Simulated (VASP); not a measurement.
Calculation: r2SCAN+rVV10, VASP's PBE PAW potentials (set 64) (plane waves; VASP 6.6.1).

Gaps are without spin-orbit coupling.

Task: Order these relaxed crystals by band gap, smallest first: MgSe, Fm-3m (225); BP, F-43m (216); CsPbCl3, Pm-3m (221); C, Fd-3m (227).

Result: BP, F-43m (216) (1.42 eV), CsPbCl3, Pm-3m (221) (2.33 eV), MgSe, Fm-3m (225) (2.44 eV), C, Fd-3m (227) (4.30 eV)
